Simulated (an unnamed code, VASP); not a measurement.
## InSe (In2Se2 monolayer): VASP beside the unnamed code

One calculation is typed for both programs; each brings its own data sets. How far apart do they land? Of the first pair: The structure shown is the start of the unnamed-code relaxation below; VASP solves that cell, so the two are compared at the walk's first step.

Calculated with the unnamed code; plane waves, with VASP 6.6.1 beside it; PBE with D3(BJ).

### Step 1. Set-up

The cell holds 4 atoms: 2 Se and 2 In. Its edges and angles: a = 4.134 Å, b = 4.134 Å, c = 34.086 Å, α = 90.0°, β = 90.0°, γ = 120.0°. Vacuum lies along c. The height across the vacuum is the one that the program set for its solve, not the one typed.

### Step 2. The unnamed code: relaxation, PBE with D3(BJ)

The unnamed code runs on its default PAW (the set named soft_2) files.

The two programs are compared at the cell with which this relaxation starts, whose forces are those of its first step.

File input.yaml:

```yaml
crystal:
  lattice:
    - [4.134, 0.0, 0.0]
    - [-2.067, 3.5801490192, 0.0]
    - [0.0, 0.0, 23.1429094641]
  atoms:
    - { symbol: Se, position: [0.3333333333, 0.6666666667, 0.3888880097] }
    - { symbol: In, position: [0.0, 0.0, 0.438642114] }
    - { symbol: In, position: [0.0, 0.0, 0.561357886] }
    - { symbol: Se, position: [0.3333333333, 0.6666666667, 0.6111119903] }
  periodic: [true, true, false]
kpoints:
  mp_grid: { grid: [12, 12, 1] }
hamiltonian:
  xc: pbe
  dispersion: d3bj
scf:
  occupations: { method: fermi_dirac, width: 0.05 }
  convergence: { dr2_threshold: 1.0e-09 }
relax:
  f_tol: 0.004
  max_steps: 90
  cell: {}
output:
  write_potential: true
  write_density: true
  volumetric_format: npy
```

On the command line:

```bash
> dft run input.yaml --threads 8 --pin off --max-ram 12288MiB --backend cpu --events-out ev --progress --plain --runs-dir out
```

Numbers of over 12 decimals in the logs are rounded to 6 here.

Output:

```text
Warning: crystal.periodic: the lattice vector that does not repeat stood 0.000° off the slab's normal, 23.143 Å along it as the deck builds it. The run solves the slab on a vector along the normal, 34.086 Å long, with every atom where it was (on the deck's vector they left 18.00 Å outside them, and the widest stretch free of ions among them is 2.84 Å). A fractional position that the run reports is one of the run's ce [...]
Warning: relax.cell: scf.convergence.dr2_threshold = 1e-9 eV is looser than the 1.74438096819e-10 eV advised for a relaxation that steers and ends on the stress (1e-10 eV for each atom of the cell: 4, times the square of relax.cell.stress_2d_tol = 0.05 N/m over 15.1 Å (the atoms' height at the walk's start and 5 Å past either face), 3.302e-2 GPa, over a crystal's default 0.05). What an SCF threshold leaves in a stress goes as its square root, and in the free energy as the threshold itself, and one threshold admits the most on a small cell: [figures from the program's tests cut] Set scf.convergence.dr2_threshold to 1.74438096819e-10 eV or tighter. [rest of the remark cut]
crystal.periodic: the lattice vector that does not repeat stood 0.000° off the slab's normal, 23.143 Å along it as the deck builds it. The run solves the slab on a vector along the normal, 34.086 Å long, with every atom where it was (on the deck's vector they left 18.00 Å outside them, and the widest stretch free of ions among them is 2.84 Å). A fractional position that the run reports is one of the run's cell, which [...]
Engine: dft, aarch64-unknown-linux-gnu
Pseudopotentials: kind: paw
Pseudopotential: Se, paw, valence charge 16, recommended cutoff 420 eV (normal), Se.paw
Pseudopotential: In, paw, valence charge 13, recommended cutoff 420 eV (normal), In.paw
Functional definition: PBE
  parameter kappa = 0.804
  parameter beta = 0.066725
  exchange = pbe_x(kappa = kappa, mu = beta*pi^2/3)
  correlation = pbe_c(beta = beta)
Crystal: 4 atoms, lattice volume = 504.482 Å³
Basis set: ecut = 420 eV, 9749 PW (Γ), exchange–correlation on 60×60×480 points (8 copies of the dense FFT grid, shifted against one another)
Bands: 35, of which v1, the nominal top of the filled ones, is band 29 counted from 1 (28 counted from 0)
Symmetry: 12 space group operations
[...]
SCF iter   1: F=—  HF=-22136.813315 eV  |F-HF|=—  |Δ(HF+E_count)|=         —  Δρ=1.43e-4  dr2=1.76e-4  ethr=4.76e-7  ⟨swp⟩=4.1  Hψ=4547  notcnv=0
preconditioner: auto → Resta (q_TF=auto, 1.919 Å⁻¹)  ε∞=1.6  [insulator: Δε(μ)=1.627 eV  Ē_g=13.822 eV  σ=0.050 eV  W_gap=1.00  n_scr=62 (ndim 8)  ℏωp=10.5 eV  f_vac=0.738  D(μ)=0.00/eV (n_scr^D=0)  ε∞_Penn≈1.6  vacuum switching on, ρ_ref=1.4e-2 e/Å³]
SCF iter   2: F=—  HF=-22136.813284 eV  |F-HF|=—  |Δ(HF+E_count)|=   3.15e-5  Δρ=7.09e-5  dr2=3.15e-5  ethr=3.03e-7  ⟨swp⟩=2.2  Hψ=856  notcnv=0
SCF iter   3: F=—  HF=-22136.813301 eV  |F-HF|=—  |Δ(HF+E_count)|=   1.73e-5  Δρ=3.36e-5  dr2=1.69e-5  ethr=5.43e-8  ⟨swp⟩=3.0  Hψ=1054  notcnv=0
SCF iter   4: F=—  HF=-22136.813301 eV  |F-HF|=—  |Δ(HF+E_count)|=   5.07e-7  Δρ=1.29e-5  dr2=1.42e-6  ethr=2.91e-8  ⟨swp⟩=2.8  Hψ=920  notcnv=0
SCF iter   5: F=—  HF=-22136.813336 eV  |F-HF|=—  |Δ(HF+E_count)|=   3.57e-5  Δρ=3.33e-6  dr2=5.21e-8  ethr=2.46e-9  ⟨swp⟩=2.9  Hψ=1057  notcnv=0
SCF iter   6: F=—  HF=-22136.813336 eV  |F-HF|=—  |Δ(HF+E_count)|=   7.12e-8  Δρ=8.12e-7  dr2=3.23e-9  ethr=8.99e-11  ⟨swp⟩=2.9  Hψ=1365  notcnv=0
SCF iter   7: F=-22136.813336 eV  HF=-22136.813336 eV  |F-HF|=1.53e-10  |Δ(HF+E_count)|=   3.14e-9  Δρ=1.80e-7  dr2=1.52e-10  ethr=1.72e-12  ⟨swp⟩=10.8  Hψ=4762  notcnv=0
SCF 5 converged in 7 iterations: F = -22136.813336 eV  dr2 = 1.52e-10
relax step   5: F+E_penalty+E_count = -22136.81333638 eV  Δ(F+E_penalty+E_count) = -2.381e-3 eV  max|allowed force component| = 4.608e-3 eV/Å  Δτ_max = 0.0011 Å  P = -0.018 N/m  Ω = 478.767 Å³  energy of the carried Pulay correction = +1.159e-3 eV  fix = [c, alpha, beta]  reactions: c -0.000 N/m  (7 SCF iters, accepted)
[...]
relax step   6: F+E_penalty+E_count = -22136.81334446 eV  Δ(F+E_penalty+E_count) = -8.077e-6 eV  max|allowed force component| = 3.002e-4 eV/Å  Δτ_max = 0.0002 Å  P = -0.001 N/m  Ω = 478.657 Å³  energy of the carried Pulay correction = +1.164e-3 eV  fix = [c, alpha, beta]  reactions: c -0.000 N/m  (5 SCF iters, accepted)
[...]
relax step   7: F+E_penalty+E_count = -22136.81222466 eV  Δ(F+E_penalty+E_count) = +1.120e-3 eV  max|allowed force component| = 5.142e-4 eV/Å  Δτ_max = 0.0000 Å  P = -0.003 N/m  Ω = 478.657 Å³  fix = [c, alpha, beta]  reactions: c -0.000 N/m  stress off target by 2.90e-3 N/m on what of the cell is left free  SCF on the basis re-selected at this cell (its energy is not comparable with the rows above)  (5 SCF iters)
basis re-selected at this cell: Δ(F+E_penalty+E_count) = +1.120e-3 eV, ΔP = -0.002 N/m vs the last step (what re-selecting the basis moved, of the pressure what is left beyond the Pulay correction that the steps carried, after the strain that the cell walked since its last selection, with what the two solves' SCF thresholds leave and, on support functions, any second-order correction that the steps lacked; it is no measure of the basis error at this ecutwfc). The dense FFT grid was sized anew with the basis: this SCF ran on 27×27×240 points, the steps before it on 30×30×240, so part of this shift can come from that change (see relax.cell in the input reference). [rest of the remark cut]
SCF converged after 5 iterations
Free energy (F): -22136.812225 eV
Harris-Foulkes:  -22136.812225 eV  (|F-HF|=2.44e-10)
Internal energy: -22136.812225 eV  (E = F + TS)
E sigma→0 (E₀):  -22136.812225 eV
Entropy (-TS):   -0.000000 eV (-0.000 meV/atom)
Fermi energy:    -5.097812 eV
--- Per-component energies (eV) ---
  E_band       = -1634.629545
  E_kinetic    = 721.803288
  E_local      = -136401.296961  (includes V_loc(G=0)·N_el)
  E_nonlocal   = -457.048706
  E_hartree    = 67532.548342
  E_xc         = -638.186122
  E_vxc        = -393.746718  (∫ρ·V_xc dr)
  E_paw        = -12132.833208  (= ΣΔE_a)
  E_vpaw       = -169.436326  (= ΣTr[D̂ρ^β])
  E_aug_tail   = -0.001150  (compensation charges beyond the density's cutoff)
  E_ewald      = 59239.088095
  E_disp       = -0.885802  (pairwise vdW)
  E_smearing   = -0.000000  (= −TS)
  E_closure    = 0.000000  (closes the sum)
  Σ components = -22136.812225   (vs F -22136.812225, Δ=0.00e0)
--- Forces (eV/Å), atoms counted from 1 ---
  atom   1  Se    -0.00000000     0.00000000    -0.00051416
  atom   2  In     0.00000000    -0.00000000     0.00027759
  atom   3  In     0.00000000    -0.00000000    -0.00027759
  atom   4  Se    -0.00000000     0.00000000     0.00051416
  max |Σ_I F_I| component: 2.54e-17 eV/Å
--- 2D stress c σ (N/m, compression-positive) ---
       -0.002896      -0.000000      -0.000000
       -0.000000      -0.002896      -0.000000
       -0.000000      -0.000000      -0.000000
  P = ½ c Tr σ = -0.0029 N/m
--- Band table (eV; the first three rows and the last of 19) ---
  k-point 0: bands = [... 25 lower, -6.4395, -6.3661, -6.3661, -6.0637, -4.3636, -3.1460, -0.9115, -0.9115, ... 2 higher]
  k-point 1: bands = [... 25 lower, -6.7630, -6.5256, -6.4422, -6.0153, -3.9959, -2.7633, -1.3252, -0.8431, ... 2 higher]
  k-point 2: bands = [... 25 lower, -7.3863, -6.7447, -6.6372, -5.9950, -3.4501, -2.4810, -1.5769, -0.7106, ... 2 higher]
  k-point 18: bands = [... 25 lower, -8.7210, -7.7086, -7.2513, -7.0611, -3.4189, -2.8831, -1.9464, -0.9397, ... 2 higher]
  the weakly bound empty levels are not read free of the cell's end (no_gap_told)
--- Relaxed structure (6 steps of the walk, 5 accepted, 1 SCFs on fresh bases) ---
  F+E_penalty+E_count = -22136.81222466 eV   max|allowed force component| = 5.142e-4 eV/Å   (the final SCF, on the basis selected at the relaxed cell)
  cell:  # Å, volume = 478.6570 Å³
    - [4.026800, 0, 0]
    - [-2.013400, 3.487311, 0]
    - [0, 0, 34.085819]
  atoms:
    - { symbol: Se, position: [0.333333, 0.666667, 0.260487] }
    - { symbol: In, position: [-3.6948691567758704e-17, -7.389738314197976e-17, 0.298487] }
    - { symbol: In, position: [-3.7066176736276815e-17, -7.413235347901598e-17, 0.380473] }
    - { symbol: Se, position: [0.333333, 0.666667, 0.418473] }
```

Wall time 24 s (8 threads of Arm Neoverse V2, shared host).

### Step 3. VASP: single point, PBE with D3(BJ), start cell, pair 1

The same cell, functional, mesh and smearing now go to VASP, with its own data sets.

Lines of VASP's logs that name or quote its potential files are left out.

File INCAR:

```
SYSTEM = InSe
PREC = Accurate
ENCUT = 400
EDIFF = 1E-06
NELM = 120
ISMEAR = -1
SIGMA = 0.05
LREAL = .FALSE.
ALGO = Normal
GGA = PE
IVDW = 12
NBANDS = 25
LORBIT = 11
LWAVE = .FALSE.
LCHARG = .FALSE.
ISIF = 2
LDIPOL = .TRUE.
IDIPOL = 3
DIPOL = 0.5 0.5 0.339
LVHAR = .TRUE.
LASPH = .TRUE.
GGA_COMPAT = .FALSE.
EFERMI = MIDGAP
NELMDL = -8
```

File POSCAR:

```
InSe
1.0
    4.1340000000      0.0000000000      0.0000000000
   -2.0670000000      3.5801490000      0.0000000000
    0.0000000000      0.0000000000     34.0858190000
Se In
2 2
Direct
    0.3333333333      0.6666666667      0.2640394236
    0.3333333333      0.6666666667      0.4149206155
    0.0000000000      0.0000000000      0.2978204807
    0.0000000000      0.0000000000      0.3811395877
```

File KPOINTS:

```
Automatic mesh
0
Gamma
12 12 1
0 0 0
```

The projector-augmented-wave data sets are Se and In_d (PBE family, release 64).

On the command line:

```bash
> mpirun -np 1 vasp_std
```

Output:

```text
[banner, memory and clock lines left out]
running    1 mpi-ranks, on    1 nodes
 distrk:  each k-point on    1 cores,    1 groups
 distr:  one band on    1 cores,    1 groups

 POSCAR found type information on POSCAR SeIn
 POSCAR found :  2 types and       4 ions
 LDA part: xc-table for (Slater+PW92), standard interpolation
 POSCAR, INCAR and KPOINTS ok, starting setup
 FFT: planning ... GRIDC
 FFT: planning ... GRID_SOFT
 FFT: planning ... GRID
 WAVECAR not read
 entering main loop
       N       E                     dE             d eps       ncg     rms          rms(c)
DAV:   1     0.269407337958E+03    0.26941E+03   -0.13254E+04  1126   0.942E+02
DAV:   2     0.164994870971E+02   -0.25291E+03   -0.24920E+03  1132   0.271E+02
DAV:   3    -0.136417224207E+02   -0.30141E+02   -0.29678E+02  1223   0.113E+02
DAV:   4    -0.146090590067E+02   -0.96734E+00   -0.96580E+00  1183   0.258E+01
DAV:   5    -0.146425123932E+02   -0.33453E-01   -0.33450E-01  1447   0.420E+00
DAV:   6    -0.146431441994E+02   -0.63181E-03   -0.63180E-03  1395   0.537E-01
DAV:   7    -0.146431610405E+02   -0.16841E-04   -0.16841E-04  1443   0.727E-02
DAV:   8    -0.146431613959E+02   -0.35539E-06   -0.35568E-06  1243   0.117E-02    0.631E+00
DAV:   9    -0.141719820411E+02    0.47118E+00   -0.10014E+00  1249   0.157E+01    0.390E+00
DAV:  10    -0.141586352828E+02    0.13347E-01   -0.55711E-01  1368   0.531E+00    0.918E-01
DAV:  11    -0.141521541055E+02    0.64812E-02   -0.59800E-02  1445   0.288E+00    0.571E-01
DAV:  12    -0.141534977424E+02   -0.13436E-02   -0.81600E-03  1036   0.444E-01    0.127E-01
DAV:  13    -0.141535946886E+02   -0.96946E-04   -0.59204E-04  1392   0.274E-01    0.726E-02
DAV:  14    -0.141537576544E+02   -0.16297E-03   -0.34276E-04  1054   0.112E-01    0.197E-02
[...]
DAV:  18    -0.141539211469E+02   -0.69024E-04   -0.54124E-06   925   0.866E-03    0.204E-03
DAV:  19    -0.141539550952E+02   -0.33948E-04   -0.22909E-06   934   0.545E-03    0.170E-03
DAV:  20    -0.141539714081E+02   -0.16313E-04   -0.67793E-07   866   0.429E-03    0.933E-04
DAV:  21    -0.141539802037E+02   -0.87955E-05   -0.27526E-07   833   0.359E-03    0.413E-04
DAV:  22    -0.141539837087E+02   -0.35050E-05   -0.48457E-08   815   0.126E-03    0.318E-04
DAV:  23    -0.141539868044E+02   -0.30958E-05   -0.44801E-08   779   0.937E-04    0.162E-04
DAV:  24    -0.141539881094E+02   -0.13049E-05   -0.46861E-08   807   0.920E-04    0.166E-04
DAV:  25    -0.141539887663E+02   -0.65695E-06   -0.85304E-09   701   0.468E-04
   1 F= -.15004629E+02 E0= -.15004625E+02  d E =-.639090E-05
```

[end of part 1 of 2]

[Lines on the potential files, build, host, timing and source positions are cut from VASP's logs without a mark.]

[Logs are printed without paths, hosts, clocks, repeated set-up lines and the standing remarks that a program may print on its own settings, such as how far it seeks lower states.]

[Hosts, paths, dates, database ids (printed as entryN), source tags and the programs' standing remarks are cut or masked in the printed files.]

[VASP runs that did not converge can be left out without a line of their own.]
